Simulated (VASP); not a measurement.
# BeCdO2 (R-3m) in VASP: relaxation of cell and atoms with PBE

Aim: the relaxation of cell and atoms of BeCdO2 with PBE.

Program: VASP 6.6.1. These are calculated values, not measurements. Logs are shortened: lines on timing, memory, paths and dates and some standing lists are left out, and cuts for length are marked.

### Step 1. Starting point

The structure is trigonal, space group R-3m (No. 166). Conventional cell: a = 3.649 Å, b = 3.649 Å, c = 13.800 Å, α = 90.00°, β = 90.00°, γ = 120.00°. Around Be (site symmetry -3m) lie 2 O at 1.13 Å. Cd (site symmetry -3m) has 6 O at 2.41 Å as nearest neighbours. Around O (site symmetry 3m) lie 1 Be at 1.13 Å.

The cell was built by a generator and needn't be a form met in nature.

### Step 2. Relaxation of cell and atoms, PBE

Input file INCAR:

```
SYSTEM = BeCdO2
  PREC = Normal
  ENCUT = 520
  EDIFF = 1E-4
  ISMEAR = 0
  SIGMA = 0.15
  LREAL = .False.
  LASPH = .True.
  NELM = 60
  ALGO = Fast
  ISIF = 3
  LWAVE = .False.
  LCHARG = .False.
  GGA = PE
  IBRION = 2
  NSW = 24
  EDIFFG = -0.08
```

Input file KPOINTS:

```
Automatic mesh
0
Gamma
  5 5 5
  0 0 0
```

Input file POSCAR:

```
BeCdO2
1.0
    1.8242888400      1.0532536500      4.6000535200
   -1.8242888400      1.0532536500      4.6000535200
    0.0000000000     -2.1065073000      4.6000535200
Be Cd O
1 1 2
Direct
    0.0000000000      0.0000000000      0.0000000000
    0.5000000000      0.5000000000      0.5000000000
    0.0819666700      0.0819666700      0.0819666700
    0.9180333300      0.9180333300      0.9180333300
```

Potentials or basis: VASP PAW PBE potentials, release 64 (Be, Cd, O).

On the command line:

```sh
cat potpaw_PBE.64/Be/POTCAR potpaw_PBE.64/Cd/POTCAR potpaw_PBE.64/O/POTCAR > POTCAR
mpirun -np 1 vasp_std > vasp.out
```

OUTCAR:

```text
SYSTEM = BeCdO2
   PREC = Normal
   ENCUT = 520
   EDIFF = 1E-4
   ISMEAR = 0
   LREAL = .False.
   LASPH = .True.
   NELM = 60
   ISIF = 3
   GGA = PE
   IBRION = 2
   NSW = 24
   EDIFFG = -0.08

 ion  position               nearest neighbor table
   1  0.000  0.000  0.000-   3 1.13   4 1.13
   2  0.500  0.500  0.500-   3 2.41   4 2.41   3 2.41   3 2.41   4 2.41   4 2.41
   3  0.082  0.082  0.082-   1 1.13   2 2.41   2 2.41   2 2.41
   4  0.918  0.918  0.918-   1 1.13   2 2.41   2 2.41   2 2.41

  LATTYP: Found a trigonal (rhomboedric) cell.
 ALAT       =     5.0594333092
 COS(alpha) =     0.7399759936

  Lattice vectors:

 A1 = (   1.8242888400,   1.0532536500,   4.6000535200)
 A2 = (  -1.8242888400,   1.0532536500,   4.6000535200)
 A3 = (   0.0000000000,  -2.1065073000,   4.6000535200)

Analysis of symmetry for initial positions (statically):
=====================================================================
 Subroutine PRICEL returns:
 Original cell was already a primitive cell.

 Routine SETGRP: Setting up the symmetry group for a
 trigonal (rhombohedral) supercell.

 Subroutine GETGRP returns: Found 12 space group operations
 (whereof 12 operations were pure point group operations)
 out of a pool of 12 trial point group operations.

The static configuration has the point symmetry D_3d.

Analysis of symmetry for dynamics (positions and initial velocities):
=====================================================================
 Subroutine PRICEL returns:
 Original cell was already a primitive cell.

 Routine SETGRP: Setting up the symmetry group for a
 trigonal (rhombohedral) supercell.

 Subroutine GETGRP returns: Found 12 space group operations
 (whereof 12 operations were pure point group operations)
 out of a pool of 12 trial point group operations.

The dynamic configuration has the point symmetry D_3d.

 Subroutine INISYM returns: Found 12 space group operations
 (whereof 12 operations are pure point group operations),
 and found     1 'primitive' translations

----------------------------------------------------------------------------------------

                                     Primitive cell

  volume of cell :      53.0323

  direct lattice vectors                    reciprocal lattice vectors
     1.824288840  1.053253650  4.600053520     0.274079405  0.158239819  0.072462925
    -1.824288840  1.053253650  4.600053520    -0.274079405  0.158239819  0.072462925
     0.000000000 -2.106507300  4.600053520     0.000000000 -0.316479637  0.072462925

  length of vectors
     5.059433309  5.059433309  5.059433307     0.324669426  0.324669426  0.324669426

  position of ions in fractional coordinates (direct lattice)
     0.000000000  0.000000000  0.000000000
     0.500000000  0.500000000  0.500000000
     0.081966670  0.081966670  0.081966670
     0.918033330  0.918033330  0.918033330

  ion indices of the primitive-cell ions
   primitive index   ion index
                 1           1
                 2           2
                 3           3
                 4           4

----------------------------------------------------------------------------------------

 KPOINTS: Automatic mesh

Automatic generation of k-mesh.
 Grid dimensions read from file:
 generate k-points for:    5    5    5

 Generating k-lattice:

  Cartesian coordinates                     Fractional coordinates (reciprocal lattice)
     0.054815881  0.031647964  0.014492585     0.200000000 -0.000000000 -0.000000000
    -0.054815881  0.031647964  0.014492585    -0.000000000  0.200000000 -0.000000000
     0.000000000 -0.063295927  0.014492585    -0.000000000 -0.000000000  0.200000000

  Length of vectors
     0.064933885  0.064933885  0.064933885

  Shift w.r.t. Gamma in fractional coordinates (k-lattice)
     0.000000000  0.000000000  0.000000000

 Subroutine IBZKPT returns following result:
 ===========================================

 Found     19 irreducible k-points:

 Following reciprocal coordinates:
            Coordinates               Weight
  0.000000  0.000000  0.000000      1.000000
  0.200000  0.000000  0.000000      6.000000
  0.400000  0.000000  0.000000      6.000000
  0.200000  0.200000  0.000000      6.000000
  0.400000  0.200000  0.000000     12.000000
 -0.400000  0.200000  0.000000     12.000000
[... 11 lines left out ...]
  0.400000  0.400000  0.400000      2.000000
 -0.400000  0.400000  0.400000      6.000000
   k-points           NKPTS =     19   k-points in BZ     NKDIM =     19   number of bands    NBANDS=     17
   number of dos      NEDOS =    301   number of ions     NIONS =      4
   total plane-waves  NPLWV =  21952
   dimension x,y,z NGX =    28 NGY =   28 NGZ =   28
   dimension x,y,z NGXF=    56 NGYF=   56 NGZF=   56
   ions per type =               1   1   2
   NGX,Y,Z   is equivalent  to a cutoff of   9.20,  9.20,  9.20 a.u.
   NGXF,Y,Z  is equivalent  to a cutoff of  18.40, 18.40, 18.40 a.u.
 SYSTEM =  BeCdO2
   PREC   = normal    normal or accurate (medium, high low for compatibility)
   ISTART =      0    job   : 0-new  1-cont  2-samecut
   ICHARG =      2    charge: 1-file 2-atom 10-const
   ISPIN  =      1    spin polarized calculation?
   LNONCOLLINEAR =      F non collinear calculations
   LSORBIT =      F    spin-orbit coupling
   LASPH  =      T    aspherical Exc in radial PAW
   ENCUT  =  520.0 eV  38.22 Ry    6.18 a.u.   9.41  9.41  9.41*2*pi/ulx,y,z
   NELM   =     60;   NELMIN=  2; NELMDL= -5     # of ELM steps
   EDIFF  = 0.1E-03   stopping-criterion for ELM
   LREAL  =      F    real-space projection
   EDIFFG = -.8E-01   stopping-criterion for IOM
   NSW    =     24    number of steps for IOM
   IBRION =      2    ionic relax: 0-MD 1-quasi-New 2-CG
   NFREE  =      1    steps in history (QN), initial steepest desc. (CG)
   ISIF   =      3    stress and relaxation
   ISYM   =      2    0-nonsym 1-usesym 2-fastsym
   POTIM  = 0.5000    time-step for ionic-motion
   TEBEG  =    0.0;   TEEND  =   0.0 temperature during run
   PSTRESS=    0.0 pullay stress
   NELECT =      26.0000    total number of electrons
   NUPDOWN=      -1.0000    fix difference up-down
   EMIN   =  10.00;   EMAX   =-10.00  energy-range for DOS
   EFERMI =   0.00;   METHOD = LEGACY
   ISMEAR =     0;   SIGMA  =   0.15  broadening in eV -4-tet -1-fermi 0-gaus
   EFERMI_NEDOS =   21; number of points for ismear=-14 and -15
   IALGO  =     68    algorithm
   IMIX   =      4    mixing-type and parameters
     AMIX     =   0.40;   BMIX     =  1.00
     AMIX_MAG =   1.60;   BMIX_MAG =  1.00
  volume/ion in A,a.u.               =      13.26        89.47
  Fermi-wavevector in a.u.,A,eV,Ry     =   1.290880  2.439409 22.672339  1.666370
  Thomas-Fermi vector in A             =   2.422684
   LORBIT       =      0    0 simple, 1 ext, 2 COOP (PROOUT), +10 PAW based schemes
   GGA     = PE    functional components
   LHFCALC =     F    Hartree Fock is set to
   AEXX    =    0.0000 exact exchange contribution
   IVDW    =     0    specifies the selected vdW correction
   LEPSILON=     F    determine dielectric tensor
   LRPA    =     F    only Hartree local field effects (RPA)
 conjugate gradient relaxation of ions
 non-spin polarized calculation
 RMM-DIIS sequential band-by-band and
 Gauss-broadening in eV      SIGMA  =   0.15
  energy-cutoff  :      520.00
  volume of cell :       53.03
 maximum number of plane-waves:      1445
   NGX = 19   NGY = 19   NGZ = 19

--------------------------------------- Ionic step        1  -------------------------------------------

 number of electron      25.9999992 magnetization

 Free energy of the ion-electron system (eV)
  ---------------------------------------------------
  ext. energy  EPLUGINS =         0.00000000
  ---------------------------------------------------
  free energy    TOTEN  =       -15.30980191 eV

  energy without entropy =      -15.30980191  energy(sigma->0) =      -15.30980191

------------------------ aborting loop because EDIFF is reached ----------------------------------------

  FORCE on cell =-STRESS in cart. coord.  units (eV):
  Direction    XX          YY          ZZ          XY          YZ          ZX
  --------------------------------------------------------------------------------------
  -------------------------------------------------------------------------------------
  Total       -2.1826638     -2.1826638     50.8846818      0.0000000     -0.0000000      0.0000000
  in kB      -65.9411799    -65.9411795   1537.2940133      0.0000000     -0.0000000      0.0000000
  external PRESSURE =     468.4705513 kB  Pullay stress =       0.0000000 kB
[... 95 lines left out ...]
  FREE ENERGIE OF THE ION-ELECTRON SYSTEM (eV)
  ---------------------------------------------------
  free  energy   TOTEN  =        -8.3085064900 eV

  energy  without entropy=       -8.2526202707  energy(sigma->0) =       -8.28056338

[... ionic steps 4 to 21 ...]

--------------------------------------- Ionic step       22  -------------------------------------------

 number of electron      26.0000034 magnetization

------------------------ aborting loop because EDIFF is reached ----------------------------------------

  FORCE on cell =-STRESS in cart. coord.  units (eV):
  Direction    XX          YY          ZZ          XY          YZ          ZX
  --------------------------------------------------------------------------------------
  -------------------------------------------------------------------------------------
  Total       -0.3066047     -0.3066047     -0.3508850      0.0000000     -0.0000000      0.0000000
  in kB       -8.6726131     -8.6726131     -9.9251239      0.0000000     -0.0000000      0.0000000
  external PRESSURE =      -9.0901167 kB  Pullay stress =       0.0000000 kB
[... 61 lines left out ...]
  energy  without entropy=      -20.6529889154  energy(sigma->0) =      -20.65298892

--------------------------------------- Ionic step       24  -------------------------------------------

 number of electron      26.0000041 magnetization

 Free energy of the ion-electron system (eV)
  ---------------------------------------------------
  ext. energy  EPLUGINS =         0.00000000
  ---------------------------------------------------
  free energy    TOTEN  =       -20.65315682 eV

  energy without entropy =      -20.65315682  energy(sigma->0) =      -20.65315682

 E-fermi :   0.8147     XC(G=0):  -9.4908

 val. band max:        0.1237382274   @ k =   0.0000   0.0000   0.0000
 cond. band min:       1.5503089989   @ k =   0.0000   0.0000   0.0000
 fundamental gap:      1.4265707714
 Fermi energy:         0.8147252395

 k-point     1 :       0.0000    0.0000    0.0000
  band No.  band energies     occupation
      1     -16.7588      2.00000
      2     -16.4479      2.00000
      3      -6.2934      2.00000
      4      -6.1020      2.00000
      5      -6.1020      2.00000
      6      -5.5222      2.00000
[... 9 lines left out ...]
     16       7.9882      0.00000
     17      11.1366      0.00000
[... 389 lines left out ...]
  FREE ENERGIE OF THE ION-ELECTRON SYSTEM (eV)
  ---------------------------------------------------
  free  energy   TOTEN  =       -20.6531568212 eV

  energy  without entropy=      -20.6531568212  energy(sigma->0) =      -20.65315682

 reached required accuracy - stopping structural energy minimisation
```

It took 2 min on 1 thread of Intel Xeon Platinum 8488C (Sapphire Rapids), shared host; peak memory 0.17 GiB.

Results:

```yaml
Free_energy: -20.6532 eV
Relaxed_volume: 14.01 Å³/atom
Relaxed_cell: a = 5.606 Å, b = 5.606 Å, c = 5.606 Å, α = 36.60°, β = 36.60°, γ = 36.60°
Space_group_after_relaxing_to_0.05_Å: R-3m (No. 166)
Energy_gained_by_relaxing: 1335.8 meV/atom
Ionic_steps: 24
Pressure_after_relaxing: 0.2 GPa
Largest_force_after_relaxing: 0.010 eV/Å
Band_gap_on_the_k_mesh: 1.43 eV, direct
```

Forces on the atoms (eV/Å):
```
Be   0.000  0.000  0.000
Cd   0.000  0.000  0.000
O    0.000  0.000  0.010
O    0.000  0.000 -0.010
```

The path:
| step | energy change (eV) | largest force (eV/Å) | pressure (GPa) | volume (Å³) |
| --- | --- | --- | --- | --- |
| 1 | 0.0000 | 22.4823 | 46.85 | 53.03 |
| 2 | 8.8611 | 0.1065 | -0.80 | 81.13 |
| 3 | 7.0013 | 1.5648 | 1.92 | 76.56 |
| 4 | 5.6433 | 3.2364 | 1.34 | 73.29 |
| 5 | 0.7998 | 5.9005 | -0.97 | 63.37 |
| 6 | -2.7987 | 6.2335 | -3.26 | 58.25 |
| 7 | -4.3140 | 4.6672 | 0.38 | 55.66 |
| 8 | -4.7737 | 2.9810 | 4.01 | 54.35 |
| 9 | -4.8786 | 1.8322 | 7.17 | 53.69 |
| 10 | -4.8911 | 1.1594 | 8.43 | 53.37 |
| 11 | -4.8912 | 1.1603 | 8.53 | 53.38 |
| 12 | -4.8880 | 1.4909 | 7.75 | 53.54 |
| 13 | -4.8911 | 1.2248 | 8.38 | 53.39 |
| 14 | -5.1165 | 1.0171 | -1.90 | 58.02 |
| 15 | -5.1252 | 1.0104 | -1.54 | 58.63 |
| 16 | -5.1307 | 0.9851 | -3.18 | 59.86 |
| 17 | -5.2103 | 0.3947 | -1.19 | 59.24 |
| 18 | -5.2117 | 0.6099 | -0.96 | 59.16 |
| 19 | -5.2679 | 0.5037 | -1.02 | 58.62 |
| 20 | -5.3361 | 0.2998 | -1.03 | 57.21 |
| 21 | -5.3373 | 0.2966 | -1.16 | 56.98 |
| 22 | -5.3424 | 0.0650 | -0.91 | 56.64 |
| 23 | -5.3432 | 0.1056 | -0.61 | 56.39 |
| 24 | -5.3434 | 0.0098 | 0.19 | 56.05 |

Final structure:
```
Be Cd O
1.0
     1.75991    1.01609    5.22431
    -1.75991    1.01609    5.22431
     0.00000   -2.03217    5.22431
Be Cd O
1 1 2
Direct
  0.00000 0.00000 0.00000
  0.50000 0.50000 0.50000
  0.09167 0.09167 0.09167
  0.90833 0.90833 0.90833
```

Caveat: an odd mesh through Γ misses points on the zone boundary, where band edges often lie; the relaxation stopped at a loose force limit of 0.08 eV/Å, so its end isn't a converged minimum. Expect the measured gap to be larger: semilocal functionals such as PBE lack the derivative discontinuity.
